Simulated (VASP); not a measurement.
All values below come from modified Becke-Johnson potential (mBJ), VASP's PBE PAW potentials (set 64) (plane waves; VASP 6.6.1).

The input files of a VASP run:

File KPOINTS:
```
Automatic mesh
0
Gamma
4 4 4
0 0 0
```

File POSCAR:
```
C5Si3
1
    4.2060812882    -0.0026615423     0.0000000000
   -0.0026615423     4.2060812882     0.0000000000
    0.0000000000     0.0000000000     4.3800214192
C Si
5 3
Direct
  0.0000000000   0.0000000000   0.0342196951
  0.2736112009   0.2263887991   0.2426780327
  0.5000000000   0.5000000000   0.0342196951
  0.7263887991   0.7736112009   0.2426780327
  0.5000000000   0.0000000000   0.4487268647
  0.7316562752   0.2316562752   0.7747268084
  0.0000000000   0.5000000000   0.4480240626
  0.2683437248   0.7683437248   0.7747268084
```

**INCAR**
```
SYSTEM  =  C5Si3
PREC  =  Accurate; ENCUT  =  500; LREAL  =  .False.
LASPH  =  .True.
EDIFF  =  1E-6; NELM  =  200; ALGO  =  Normal
LMIXTAU  =  .True.
ISMEAR  =  0; SIGMA  =  0.05
METAGGA  =  MBJ
ISIF  =  0
LWAVE  =  .False.; LCHARG  =  .False.
```

POTCAR, in this order: C Si (PBE.64 set). Program: vasp_std. Read from the step before: WAVECAR.

What VASP printed:

OSZICAR:
```
       N       E                     dE             d eps       ncg     rms          rms(c)
DAV:   1     0.718019849630E+02    0.71802E+02   -0.62254E+00   882   0.214E+01    0.517E+00
DAV:   2     0.715360933491E+02   -0.26589E+00   -0.42024E+00   882   0.177E+01    0.416E+00
DAV:   3     0.722733309368E+02    0.73724E+00   -0.12977E-01  1136   0.237E+00    0.292E+00
DAV:   4     0.741344382290E+02    0.18611E+01   -0.37214E-01   977   0.440E+00    0.110E+00
DAV:   5     0.745957011702E+02    0.46126E+00   -0.10766E-01   937   0.240E+00    0.581E-01
DAV:   6     0.747981571904E+02    0.20246E+00   -0.10683E-02  1045   0.807E-01    0.326E-01
DAV:   7     0.749383845643E+02    0.14023E+00   -0.69309E-03  1103   0.578E-01    0.186E-01
DAV:   8     0.750404385262E+02    0.10205E+00   -0.19089E-03  1030   0.310E-01    0.814E-02
DAV:   9     0.750458817273E+02    0.54432E-02   -0.44083E-04  1015   0.192E-01    0.512E-02
DAV:  10     0.750642462270E+02    0.18364E-01   -0.58710E-05  1123   0.569E-02    0.180E-02
DAV:  11     0.750762174713E+02    0.11971E-01   -0.31146E-05  1022   0.416E-02    0.809E-03
DAV:  12     0.750793899598E+02    0.31725E-02   -0.47012E-06  1052   0.174E-02    0.667E-03
DAV:  13     0.750825519265E+02    0.31620E-02   -0.13383E-06   616   0.909E-03    0.129E-03
DAV:  14     0.750818528933E+02   -0.69903E-03   -0.73509E-07   576   0.694E-03    0.132E-03
DAV:  15     0.750821217769E+02    0.26888E-03   -0.11184E-07   561   0.265E-03    0.737E-04
DAV:  16     0.750821615374E+02    0.39761E-04   -0.27483E-08   561   0.135E-03    0.416E-04
DAV:  17     0.750824295192E+02    0.26798E-03   -0.40409E-08   561   0.144E-03    0.274E-04
DAV:  18     0.750822411408E+02   -0.18838E-03   -0.19154E-08   546   0.105E-03    0.118E-04
DAV:  19     0.750823146874E+02    0.73547E-04   -0.71224E-09   546   0.647E-04    0.124E-04
DAV:  20     0.750822423391E+02   -0.72348E-04   -0.17528E-09   536   0.314E-04    0.613E-05
DAV:  21     0.750823219122E+02    0.79573E-04   -0.80877E-10   521   0.206E-04    0.719E-05
DAV:  22     0.750822663429E+02   -0.55569E-04   -0.52110E-10   511   0.175E-04    0.308E-05
DAV:  23     0.750822814332E+02    0.15090E-04   -0.91820E-11   516   0.674E-05    0.114E-05
DAV:  24     0.750822806920E+02   -0.74121E-06   -0.50161E-11   511   0.586E-05
   1 F= 0.75082281E+02 E0= 0.75082521E+02  d E =-.480794E-03
```

**OUTCAR**
```
------------------------ aborting loop because EDIFF is reached ----------------------------------------
  volume of cell :       77.49
      direct lattice vectors                 reciprocal lattice vectors
     4.206081288 -0.002661542  0.000000000     0.237751088  0.000150445  0.000000000
    -0.002661542  4.206081288  0.000000000     0.000150445  0.237751088  0.000000000
     0.000000000  0.000000000  4.380021419     0.000000000  0.000000000  0.228309386
 POSITION                                       TOTAL-FORCE (eV/Angst)
 -----------------------------------------------------------------------------------
      0.00000      0.00000      0.14988         0.000000      0.000000     -3.203060
      1.15023      0.95148      1.06293        -1.265228      1.265228      1.847950
      2.10171      2.10171      0.14988         0.000000      0.000000     -3.203060
      3.05319      3.25194      1.06293         1.265228     -1.265228      1.847950
      2.10304     -0.00133      1.96543         0.000000      0.000000      1.210785
      3.07679      0.97242      3.39332         3.019084      3.019084     -1.570519
     -0.00133      2.10304      1.96235         0.000000      0.000000      4.640471
      1.12663      3.23100      3.39332        -3.019084     -3.019084     -1.570519
 -----------------------------------------------------------------------------------
    total drift:                               -0.000000     -0.000000      1.568672
  FREE ENERGIE OF THE ION-ELECTRON SYSTEM (eV)
  ---------------------------------------------------
  free  energy   TOTEN  =        75.0822806920 eV

  energy  without entropy=       75.0827614860  energy(sigma->0) =       75.08252109

     CMBJ =    1.0000

     CMBJA=   -0.0120

     CMBJB=    1.0230

     CMBJE=    0.5000

    CMBJ =    1.2073
```
(Selected blocks of OUTCAR.)

**OUTCAR**
```
 val. band max:        9.6659182496   @ k =  -0.2500   0.2500   0.0000

 cond. band min:       9.7628030182   @ k =   0.0000   0.0000   0.0000


 Fermi energy:         9.7210582662

 k-point     1 :       0.0000    0.0000    0.0000
  band No.  band energies     occupation
      1      -9.1279      2.00000
      2      -3.9286      2.00000
      3      -3.8500      2.00000
      4      -3.5182      2.00000
      5      -1.8936      2.00000
      6      -0.5619      2.00000
      7       0.2859      2.00000
      8       2.7442      2.00000
      9       3.5277      2.00000
     10       3.6888      2.00000
     11       3.7126      2.00000
     12       3.8306      2.00000
     13       4.8492      2.00000
     14       8.0360      2.00000
     15       8.1158      2.00000
     16       9.5556      2.00000
     17       9.7628      0.23771
     18      10.6549      0.00000
     19      10.8202      0.00000
     20      10.8612      0.00000
     21      11.5403      0.00000

 k-point     2 :       0.2500    0.0000    0.0000
  band No.  band energies     occupation
      1      -8.7447      2.00000
      2      -5.6247      2.00000
      3      -3.6563      2.00000
      4      -2.5705      2.00000
      5      -1.7007      2.00000
      6      -0.6664      2.00000
      7       1.7506      2.00000
      8       2.3767      2.00000
      9       2.6666      2.00000
     10       2.8204      2.00000
     11       3.1817      2.00000
     12       4.2113      2.00000
     13       4.9167      2.00000
     14       7.0705      2.00000
     15       7.3739      2.00000
     16       8.5755      2.00000
     17      10.2013      0.00000
     18      11.1752      0.00000
     19      12.2651      0.00000
     20      12.4975      0.00000
     21      12.8136      0.00000

 k-point     3 :       0.5000    0.0000    0.0000
  band No.  band energies     occupation
      1      -7.9610      2.00000
      2      -7.0120      2.00000
      3      -3.5331      2.00000
...
```

mBJ is a potential without an energy functional, so only the levels count.

The cell's shape comes from a PBE relaxation. C5Si3 here is a hypothetical ordered alloy of carbon and silicon, built from the diamond structure, not a known compound. The band edges are the extremes on the 4×4×4 mesh only, so the true gap may be smaller or closed.
